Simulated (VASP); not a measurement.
```yaml
crystal:
  lattice:
    - [0.00000, 3.03535, 3.03535]
    - [3.03535, 0.00000, 3.03535]
    - [3.03535, 3.03535, 0.00000]
  atoms:
    - { symbol: Cu, position: [0.00000, 0.00000, 0.00000] }
    - { symbol: I, position: [0.25412, 0.25412, 0.24588] }
```

Level of theory: PBE GGA, VASP's PBE PAW potentials (set 64) (plane waves; VASP). Run with 480 eV cut-off, 8×8×8 Γ-centred mesh, Gaussian smearing of 0.050 eV, potentials Cu I.

Question: Which forces act on the atoms, in eV/Å?

Answer: 
| atom | Fx | Fy | Fz |
|---|---|---|---|
| Cu1 | 0.000 | 0.000 | 0.060 |
| I2 | 0.000 | 0.000 | -0.060 |

Question: Give the stress tensor in GPa (positive for a compressed cell).

Answer: 
```
 0.15  -0.23   0.00
-0.23   0.15   0.00
 0.00   0.00   0.14
```
The pressure is its mean diagonal, 0.14 GPa.

The compound is CuI in the zinc blende structure. This cell was strained or had an atom moved on purpose.
